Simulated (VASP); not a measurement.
Method: PBE GGA, VASP's PBE PAW potentials (set 64) (plane waves; VASP).

The input files of a VASP run:

File KPOINTS:
```
K-points
0
gamma
 1 1 1
0 0 0
```

**POSCAR**
```
Zn35O36
1
    4.9323206900    -8.5430313936     0.0000000000
    4.9323206900     8.5430313936     0.0000000000
    0.0000000000     0.0000000000    10.5847753959
Zn O
35 36
Direct
  0.2222220000   0.1111110000   0.2500000000
  0.1111110000   0.2222220000   0.0000000000
  0.2222220000   0.1111110000   0.7500000000
  0.1111110000   0.2222220000   0.5000000000
  0.2222220000   0.4444440000   0.2500000000
  0.1111110000   0.5555560000   0.0000000000
  0.2222220000   0.4444440000   0.7500000000
  0.1111110000   0.5555560000   0.5000000000
  0.2222220000   0.7777780000   0.2500000000
  0.1111110000   0.8888890000   0.0000000000
  0.2222220000   0.7777780000   0.7500000000
  0.1111110000   0.8888890000   0.5000000000
  0.5555560000   0.1111110000   0.2500000000
  0.4444440000   0.2222220000   0.0000000000
  0.5555560000   0.1111110000   0.7500000000
  0.4444440000   0.2222220000   0.5000000000
  0.5555560000   0.4444440000   0.2500000000
  0.4444440000   0.5555560000   0.0000000000
  0.5555560000   0.4444440000   0.7500000000
  0.5555560000   0.7777780000   0.2500000000
  0.4444440000   0.8888890000   0.0000000000
  0.5555560000   0.7777780000   0.7500000000
  0.4444440000   0.8888890000   0.5000000000
  0.8888890000   0.1111110000   0.2500000000
  0.7777780000   0.2222220000   0.0000000000
  0.8888890000   0.1111110000   0.7500000000
  0.7777780000   0.2222220000   0.5000000000
  0.8888890000   0.4444440000   0.2500000000
  0.7777780000   0.5555560000   0.0000000000
  0.8888890000   0.4444440000   0.7500000000
  0.7777780000   0.5555560000   0.5000000000
  0.8888890000   0.7777780000   0.2500000000
  0.7777780000   0.8888890000   0.0000000000
  0.8888890000   0.7777780000   0.7500000000
  0.7777780000   0.8888890000   0.5000000000
  0.2222220000   0.1111110000   0.4410000000
  0.1111110000   0.2222220000   0.1910000000
  0.2222220000   0.1111110000   0.9410000000
  0.1111110000   0.2222220000   0.6910000000
  0.2230370000   0.4445880000   0.4365480000
  0.1111110000   0.5555560000   0.1910000000
  0.2222220000   0.4444440000   0.9410000000
  0.1111110000   0.5555560000   0.6910000000
  0.2222220000   0.7777780000   0.4410000000
  0.1111110000   0.8888890000   0.1910000000
  0.2222220000   0.7777780000   0.9410000000
  0.1111110000   0.8888890000   0.6910000000
  0.5555560000   0.1111110000   0.4410000000
  0.4444440000   0.2222220000   0.1910000000
  0.5555560000   0.1111110000   0.9410000000
  0.4444440000   0.2222220000   0.6910000000
  0.5520270000   0.4441260000   0.4382520000
  0.4444440000   0.5555560000   0.1910000000
  0.5555560000   0.4444440000   0.9410000000
  0.4435870000   0.5494460000   0.6902590000
  0.5516210000   0.7788250000   0.4364690000
  0.4444440000   0.8888890000   0.1910000000
  0.5555560000   0.7777780000   0.9410000000
  0.4444440000   0.8888890000   0.6910000000
  0.8888890000   0.1111110000   0.4410000000
  0.7777780000   0.2222220000   0.1910000000
  0.8888890000   0.1111110000   0.9410000000
  0.7777780000   0.2222220000   0.6910000000
  0.8888890000   0.4444440000   0.4410000000
  0.7777780000   0.5555560000   0.1910000000
  0.8888890000   0.4444440000   0.9410000000
  0.7777780000   0.5555560000   0.6910000000
  0.8888890000   0.7777780000   0.4410000000
  0.7777780000   0.8888890000   0.1910000000
  0.8888890000   0.7777780000   0.9410000000
  0.7777780000   0.8888890000   0.6910000000
```

### INCAR
```
SYSTEM = Zn35O36
PREC = Normal
ENCUT = 400
EDIFF = 1E-5
NELM = 100
ALGO = Fast
LREAL = Auto
LASPH = .TRUE.
ISMEAR = 0
SIGMA = 0.05
GGA = PE
LMAXMIX = 4
LWAVE = .FALSE.
LCHARG = .FALSE.
NELMIN = 4
ISYM = 0
NELECT = 634.0
ISPIN = 2
NUPDOWN = 2
MAGMOM = 71*0.0282
LORBIT = 10
IBRION = 2
ISIF = 2
NSW = 60
EDIFFG = -0.03
```

POTCAR, in this order: Zn O (PBE.64 set). Program: vasp_gam.

What VASP printed:

OSZICAR:
```
...
RMM:   4    -0.315255799046E+03    0.64973E-03   -0.13220E-02  1577   0.249E-01    0.483E-01
RMM:   5    -0.315255032377E+03    0.76667E-03   -0.42208E-03  1531   0.127E-01    0.385E-01
RMM:   6    -0.315254170073E+03    0.86230E-03   -0.28748E-03  1535   0.925E-02    0.139E-01
RMM:   7    -0.315254202712E+03   -0.32640E-04   -0.58412E-04  1524   0.527E-02    0.548E-02
RMM:   8    -0.315254202053E+03    0.65965E-06   -0.12058E-04  1388   0.222E-02    0.462E-02
RMM:   9    -0.315254187717E+03    0.14335E-04   -0.32880E-05  1018   0.112E-02    0.240E-02
RMM:  10    -0.315254182524E+03    0.51938E-05   -0.36735E-05  1038   0.959E-03
   6 F= -.31525418E+03 E0= -.31523831E+03  d E =-.698977E-01  mag=     2.0000
       N       E                     dE             d eps       ncg     rms          rms(c)
DAV:   1    -0.315233062653E+03    0.21125E-01   -0.24611E+01  1582   0.865E+00    0.811E-01
RMM:   2    -0.315280017085E+03   -0.46954E-01   -0.48328E-01  1524   0.125E+00    0.720E-01
RMM:   3    -0.315283350170E+03   -0.33331E-02   -0.60779E-02  1524   0.455E-01    0.412E-01
RMM:   4    -0.315282955827E+03    0.39434E-03   -0.64336E-03  1546   0.164E-01    0.296E-01
RMM:   5    -0.315282581465E+03    0.37436E-03   -0.23937E-03  1531   0.916E-02    0.293E-01
RMM:   6    -0.315282107284E+03    0.47418E-03   -0.14767E-03  1533   0.636E-02    0.116E-01
RMM:   7    -0.315282144161E+03   -0.36877E-04   -0.33222E-04  1519   0.385E-02    0.447E-02
RMM:   8    -0.315282143316E+03    0.84506E-06   -0.62157E-05  1165   0.171E-02
   7 F= -.31528214E+03 E0= -.31526602E+03  d E =-.279608E-01  mag=     2.0000
       N       E                     dE             d eps       ncg     rms          rms(c)
DAV:   1    -0.315248267447E+03    0.33877E-01   -0.19903E+01  1598   0.777E+00    0.733E-01
RMM:   2    -0.315286588236E+03   -0.38321E-01   -0.39311E-01  1524   0.112E+00    0.653E-01
RMM:   3    -0.315289298941E+03   -0.27107E-02   -0.49124E-02  1524   0.409E-01    0.367E-01
RMM:   4    -0.315289027030E+03    0.27191E-03   -0.52725E-03  1544   0.148E-01    0.263E-01
RMM:   5    -0.315288726093E+03    0.30094E-03   -0.19047E-03  1529   0.822E-02    0.261E-01
RMM:   6    -0.315288364979E+03    0.36111E-03   -0.11709E-03  1533   0.561E-02    0.109E-01
RMM:   7    -0.315288395737E+03   -0.30758E-04   -0.27411E-04  1515   0.346E-02    0.399E-02
RMM:   8    -0.315288395702E+03    0.35463E-07   -0.52517E-05  1104   0.155E-02
   8 F= -.31528840E+03 E0= -.31527196E+03  d E =-.342132E-01  mag=     2.0000
       N       E                     dE             d eps       ncg     rms          rms(c)
DAV:   1    -0.315258722158E+03    0.29674E-01   -0.16100E+01  1544   0.731E+00    0.768E-01
RMM:   2    -0.315297590390E+03   -0.38868E-01   -0.40650E-01  1524   0.124E+00    0.635E-01
RMM:   3    -0.315300707286E+03   -0.31169E-02   -0.53805E-02  1524   0.471E-01    0.371E-01
RMM:   4    -0.315300426417E+03    0.28087E-03   -0.59430E-03  1540   0.165E-01    0.287E-01
RMM:   5    -0.315300114766E+03    0.31165E-03   -0.19972E-03  1538   0.859E-02    0.263E-01
RMM:   6    -0.315299707343E+03    0.40742E-03   -0.11499E-03  1529   0.566E-02    0.968E-02
RMM:   7    -0.315299753203E+03   -0.45860E-04   -0.25354E-04  1519   0.332E-02    0.461E-02
RMM:   8    -0.315299757929E+03   -0.47255E-05   -0.50702E-05  1169   0.157E-02
   9 F= -.31529976E+03 E0= -.31528296E+03  d E =-.113622E-01  mag=     2.0000
       N       E                     dE             d eps       ncg     rms          rms(c)
DAV:   1    -0.315299381761E+03    0.37144E-03   -0.13063E-01  1704   0.660E-01    0.801E-02
RMM:   2    -0.315299716890E+03   -0.33513E-03   -0.35401E-03  1524   0.116E-01    0.611E-02
RMM:   3    -0.315299751138E+03   -0.34248E-04   -0.48757E-04  1479   0.449E-02    0.412E-02
RMM:   4    -0.315299749615E+03    0.15235E-05   -0.59405E-05  1252   0.168E-02
  10 F= -.31529975E+03 E0= -.31528289E+03  d E =-.113539E-01  mag=     2.0000
       N       E                     dE             d eps       ncg     rms          rms(c)
DAV:   1    -0.315296417018E+03    0.33341E-02   -0.38829E+00  1576   0.379E+00    0.335E-01
RMM:   2    -0.315303689536E+03   -0.72725E-02   -0.77043E-02  1524   0.570E-01    0.247E-01
RMM:   3    -0.315304254889E+03   -0.56535E-03   -0.97847E-03  1524   0.211E-01    0.157E-01
RMM:   4    -0.315304233620E+03    0.21268E-04   -0.12382E-03  1548   0.745E-02    0.134E-01
RMM:   5    -0.315304156670E+03    0.76950E-04   -0.32490E-04  1528   0.382E-02    0.104E-01
RMM:   6    -0.315304114033E+03    0.42637E-04   -0.14532E-04  1426   0.226E-02    0.460E-02
RMM:   7    -0.315304122331E+03   -0.82981E-05   -0.53767E-05  1240   0.149E-02
  11 F= -.31530412E+03 E0= -.31528714E+03  d E =-.437272E-02  mag=     2.0000
       N       E                     dE             d eps       ncg     rms          rms(c)
DAV:   1    -0.315301684522E+03    0.24295E-02   -0.12914E+00  1576   0.218E+00    0.206E-01
RMM:   2    -0.315304131663E+03   -0.24471E-02   -0.26014E-02  1524   0.330E-01    0.153E-01
RMM:   3    -0.315304332427E+03   -0.20076E-03   -0.33538E-03  1524   0.123E-01    0.937E-02
RMM:   4    -0.315304325303E+03    0.71238E-05   -0.42649E-04  1540   0.438E-02    0.728E-02
RMM:   5    -0.315304300098E+03    0.25205E-04   -0.99808E-05  1398   0.221E-02    0.464E-02
RMM:   6    -0.315304295800E+03    0.42978E-05   -0.40017E-05  1065   0.125E-02
  12 F= -.31530430E+03 E0= -.31528723E+03  d E =-.454618E-02  mag=     2.0000
       N       E                     dE             d eps       ncg     rms          rms(c)
DAV:   1    -0.315304148861E+03    0.15124E-03   -0.14296E-01  1640   0.727E-01    0.572E-02
RMM:   2    -0.315304423893E+03   -0.27503E-03   -0.28943E-03  1524   0.111E-01    0.468E-02
RMM:   3    -0.315304442690E+03   -0.18798E-04   -0.36319E-04  1488   0.410E-02    0.288E-02
RMM:   4    -0.315304440663E+03    0.20271E-05   -0.43309E-05  1160   0.144E-02
  13 F= -.31530444E+03 E0= -.31528741E+03  d E =-.469105E-02  mag=     2.0000
       N       E                     dE             d eps       ncg     rms          rms(c)
DAV:   1    -0.315303506018E+03    0.93667E-03   -0.14132E+00  1584   0.225E+00    0.186E-01
RMM:   2    -0.315305578962E+03   -0.20729E-02   -0.22012E-02  1524   0.310E-01    0.144E-01
RMM:   3    -0.315305742534E+03   -0.16357E-03   -0.28183E-03  1524   0.111E-01    0.103E-01
RMM:   4    -0.315305729540E+03    0.12994E-04   -0.39321E-04  1537   0.421E-02    0.745E-02
RMM:   5    -0.315305713940E+03    0.15600E-04   -0.10497E-04  1380   0.217E-02    0.727E-02
RMM:   6    -0.315305690513E+03    0.23426E-04   -0.51442E-05  1126   0.136E-02    0.225E-02
RMM:   7    -0.315305694430E+03   -0.39167E-05   -0.20601E-05   960   0.866E-03
  14 F= -.31530569E+03 E0= -.31528865E+03  d E =-.125377E-02  mag=     2.0000
       N       E                     dE             d eps       ncg     rms          rms(c)
DAV:   1    -0.315305583024E+03    0.10749E-03   -0.83554E-02  1680   0.547E-01    0.498E-02
RMM:   2    -0.315305706403E+03   -0.12338E-03   -0.13170E-03  1524   0.752E-02    0.376E-02
RMM:   3    -0.315305717261E+03   -0.10858E-04   -0.17344E-04  1431   0.273E-02    0.250E-02
RMM:   4    -0.315305716970E+03    0.29056E-06   -0.24966E-05   951   0.105E-02
  15 F= -.31530572E+03 E0= -.31528868E+03  d E =-.127631E-02  mag=     2.0000
       N       E                     dE             d eps       ncg     rms          rms(c)
DAV:   1    -0.315304818342E+03    0.89892E-03   -0.11341E+00  1592   0.197E+00    0.158E-01
RMM:   2    -0.315306439479E+03   -0.16211E-02   -0.17052E-02  1524   0.259E-01    0.125E-01
RMM:   3    -0.315306579226E+03   -0.13975E-03   -0.22187E-03  1525   0.942E-02    0.983E-02
RMM:   4    -0.315306554619E+03    0.24607E-04   -0.27275E-04  1528   0.357E-02    0.548E-02
RMM:   5    -0.315306536818E+03    0.17800E-04   -0.87326E-05  1291   0.185E-02    0.452E-02
RMM:   6    -0.315306528159E+03    0.86599E-05   -0.37985E-05  1049   0.114E-02
  16 F= -.31530653E+03 E0= -.31528946E+03  d E =-.811188E-03  mag=     2.0000
```

### OUTCAR
```
------------------------ aborting loop because EDIFF is reached ----------------------------------------
  FORCE on cell =-STRESS in cart. coord.  units (eV):
  Direction    XX          YY          ZZ          XY          YZ          ZX
  --------------------------------------------------------------------------------------
  Total      -39.7390509    -39.1654702    -41.0525570     -0.0042572     -0.0234780     -0.0216799
  in kB      -71.3761506    -70.3459301    -73.7353667     -0.0076464     -0.0421694     -0.0389397
  external PRESSURE =     -71.8191491 kB  Pullay stress =       0.0000000 kB
  volume of cell :      892.02
      direct lattice vectors                 reciprocal lattice vectors
     4.932320690 -8.543031394  0.000000000     0.101372160 -0.058527234  0.000000000
     4.932320690  8.543031394  0.000000000     0.101372160  0.058527234  0.000000000
     0.000000000  0.000000000 10.584775396     0.000000000  0.000000000  0.094475316
  FREE ENERGIE OF THE ION-ELECTRON SYSTEM (eV)
  ---------------------------------------------------
  free  energy   TOTEN  =      -315.3065281585 eV

  energy  without entropy=     -315.2724012805  energy(sigma->0) =     -315.28946472

 total charge

# of ion       s       p       d       tot
------------------------------------------
    1        0.438   0.450   9.876  10.765
    2        0.440   0.455   9.877  10.772
    3        0.438   0.451   9.877  10.766
    4        0.447   0.472   9.868  10.787
    5        0.443   0.462   9.867  10.773
    6        0.440   0.455   9.877  10.772
    7        0.443   0.465   9.870  10.779
    8        0.447   0.472   9.868  10.787
    9        0.438   0.450   9.876  10.764
   10        0.438   0.451   9.879  10.767
   11        0.438   0.452   9.877  10.767
   12        0.439   0.454   9.876  10.769
   13        0.436   0.447   9.875  10.758
   14        0.440   0.455   9.877  10.772
   15        0.438   0.452   9.877  10.767
   16        0.447   0.472   9.868  10.787
   17        0.443   0.462   9.867  10.772
   18        0.433   0.441   9.875  10.748
   19        0.444   0.465   9.871  10.779
   20        0.443   0.462   9.867  10.772
   21        0.440   0.455   9.877  10.772
   22        0.443   0.465   9.870  10.779
   23        0.447   0.472   9.868  10.787
   24        0.436   0.447   9.875  10.758
   25        0.437   0.450   9.878  10.765
   26        0.438   0.452   9.877  10.767
   27        0.436   0.446   9.870  10.753
   28        0.436   0.447   9.875  10.758
   29        0.440   0.455   9.877  10.772
   30        0.438   0.451   9.877  10.766
   31        0.447   0.471   9.868  10.787
   32        0.438   0.450   9.876  10.764
   33        0.440   0.455   9.877  10.772
   34        0.438   0.451   9.877  10.766
   35        0.447   0.472   9.868  10.787
   36        1.572   3.444   0.000   5.016
   37        1.574   3.442   0.000   5.015
   38        1.572   3.446   0.000   5.019
   39        1.572   3.445   0.000   5.017
   40        1.583   3.402   0.000   4.986
   41        1.574   3.442   0.000   5.015
   42        1.575   3.440   0.000   5.015
   43        1.572   3.445   0.000   5.017
   44        1.572   3.444   0.000   5.016
   45        1.572   3.446   0.000   5.018
   46        1.572   3.446   0.000   5.019
   47        1.573   3.444   0.000   5.017
   48        1.578   3.427   0.000   5.006
   49        1.574   3.442   0.000   5.015
   50        1.572   3.446   0.000   5.019
   51        1.572   3.445   0.000   5.017
   52        1.583   3.402   0.000   4.986
   53        1.573   3.435   0.000   5.008
   54        1.575   3.440   0.000   5.015
   55        1.579   3.418   0.000   4.997
   56        1.583   3.402   0.000   4.986
   57        1.574   3.442   0.000   5.015
   58        1.575   3.440   0.000   5.015
   59        1.572   3.445   0.000   5.017
   60        1.578   3.428   0.000   5.006
   61        1.572   3.445   0.000   5.017
   62        1.572   3.446   0.000   5.019
   63        1.572   3.445   0.000   5.017
   64        1.578   3.427   0.000   5.006
   65        1.574   3.442   0.000   5.015
   66        1.572   3.446   0.000   5.019
   67        1.572   3.445   0.000   5.017
   68        1.572   3.444   0.000   5.016
   69        1.574   3.441   0.000   5.015
   70        1.572   3.446   0.000   5.019
   71        1.572   3.445   0.000   5.017
--------------------------------------------------
tot         72.090 139.757 345.581 557.428

 magnetization (x)

# of ion       s       p       d       tot
------------------------------------------
    1       -0.001  -0.001   0.006   0.004
    2       -0.001  -0.000   0.004   0.003
    3       -0.000  -0.000   0.001   0.000
    4       -0.004  -0.002   0.028   0.022
    5       -0.003  -0.002   0.026   0.020
    6       -0.001  -0.000   0.004   0.003
    7       -0.002  -0.001   0.012   0.008
    8       -0.004  -0.002   0.028   0.022
    9       -0.001  -0.001   0.006   0.004
   10       -0.000  -0.000   0.000  -0.000
...
```
(Selected blocks of OUTCAR.)

### CONTCAR
```
Zn35O36
   1.00000000000000
     4.9323206900000001   -8.5430313935999997    0.0000000000000000
     4.9323206900000001    8.5430313935999997    0.0000000000000000
     0.0000000000000000    0.0000000000000000   10.5847753958999995
  Zn              O
    35    36
Direct
     0.2223002463841914    0.1114226657965501    0.2507609806117984
     0.1108013614235951    0.2220146847049599    0.0005837115030600
     0.2222657708142477    0.1112563237134203    0.7509630329212574
     0.1130990350800511    0.2243000112737015    0.5007711294143919
     0.2245917426127133    0.4456230124609105    0.2520854447116194
     0.1109116176367145    0.5553512860924934    0.0005983686126743
     0.2237046827546642    0.4450149573349637    0.7481435652008468
     0.1132042482533773    0.5555447801177280    0.5007747767884850
     0.2223256392324300    0.7776096320349624    0.2506822149580447
     0.1110777807920783    0.8888289307907530    0.0012629819454991
     0.2222619930885849    0.7774774470477936    0.7509185596832108
     0.1109519986282791    0.8888239937374702    0.5009839360020226
     0.5547530361499735    0.1107444200246989    0.2512195142884189
     0.4445203777790485    0.2220103293380790    0.0006943252610913
     0.5558184906537189    0.1111514017883507    0.7507223945716315
     0.4441803195861477    0.2244421818888819    0.5008080200884805
     0.5542017769246342    0.4457302092198406    0.2521267492288713
     0.4443832905097359    0.5554689485883236    0.9955472328972199
     0.5546893435939060    0.4449883763815713    0.7482739437797962
     0.5541738845536406    0.7753686293118149    0.2520159364754678
     0.4445502991203658    0.8890032966973688    0.0004573305132174
     0.5545727928812415    0.7758695796462934    0.7479397934914112
     0.4442253686129528    0.8867170367141763    0.5007523950432820
     0.8892228721844040    0.1107283188999344    0.2511759384144909
     0.7777584364391953    0.2221690878945728    0.0018893587562358
     0.8885587402477400    0.1110944766475532    0.7507223600786742
     0.7776337923448358    0.2222478852444445    0.4987876066960841
     0.8892473871867288    0.4452217113299776    0.2512604614471659
     0.7778773518653084    0.5553655048901815    0.0006629354930871
     0.8886638284203735    0.4439415373087994    0.7507536614622544
     0.7754069924369059    0.5556085944718024    0.5008191803768295
     0.8883792088440922    0.7776038843647286    0.2506838220256203
     0.7777499554978267    0.8890161429988109    0.0005040875441516
     0.8884842336941059    0.7774971906779142    0.7509363348616825
     0.7754680308196521    0.8866939055523939    0.5006870821582671
     0.2218576757314288    0.1107087583530099    0.4408756052379230
     0.1110473705732479    0.2218683054525616    0.1894154179385977
     0.2220606511980633    0.1107424579583951    0.9402624446145400
     0.1104870894228188    0.2214368082961266    0.6901769001941672
     0.1989795145405819    0.4328101170251873    0.4334482500844059
     0.1110732860182149    0.5559031926968632    0.1894065071943841
     0.2198740038113788    0.4431501246120595    0.9402284051231626
     0.1106327851986999    0.5555650820502581    0.6902138362241677
     0.2219096319947944    0.7778885942972916    0.4408365245876326
     0.1109700436963348    0.8888691468906393    0.1907463263371613
     0.2220447395107223    0.7778124888264152    0.9401871371082068
     0.1109816943222861    0.8887213714145954    0.6904979072950330
     0.5541539295438658    0.1105006028440545    0.4410173893496446
     0.4439925190947881    0.2219086536353842    0.1894956831052088
     0.5559592749437930    0.1112696763064332    0.9401491919892596
     0.4442050939740718    0.2214584336414602    0.6902105834244583
     0.5667994203182061    0.4329397100010858    0.4335408380120212
     0.4443278789921895    0.5555609132910295    0.1871471796575074
     0.5566650770838015    0.4432026405277508    0.9403712047732544
     0.4443143405417726    0.5551495334870677    0.7110670073247839
     0.5669033212158355    0.8008696457208766    0.4333867476079655
     0.4439629587238816    0.8889003653291412    0.1893112227817714
     0.5566545513951950    0.7799349219228918    0.9400920784173035
     0.4441959431574885    0.8891451655526782    0.6902002189825360
     0.8892976168167613    0.1105039780730058    0.4409619435598511
     0.7776971808867004    0.2222494470840186    0.1915392223585184
     0.8886295913583661    0.1112335938775739    0.9401138450082934
     0.7776684804926614    0.2220772834620997    0.6890873102893661
     0.8893819750045679    0.4457144723298452    0.4410610385358864
     0.7780241671887238    0.5559045111061901    0.1894922321000576
     0.8886710254729226    0.4439437973824635    0.9401939727825438
     0.7782972101150826    0.5555676520296369    0.6902244950719580
     0.8890279579721937    0.7779268911793027    0.4408836424982949
     0.7779880759678346    0.8888582392426709    0.1893726698230549
     0.8891189341367546    0.7778289839011946    0.9402354148658223
     0.7781790625365066    0.8891310652125267    0.6901084384349949
```

At this cut-off the stress carries a Pulay error, which pulls relaxed volumes low. The cell is charged, with a uniform compensating background. The supercell is sampled at Γ alone, which is coarse: total energies, pressure and levels can be off, energies of defects by several tenths of an eV.

The cell is a supercell with a defect, built from ZnO (wurtzite): vac_Zn, charge +2.
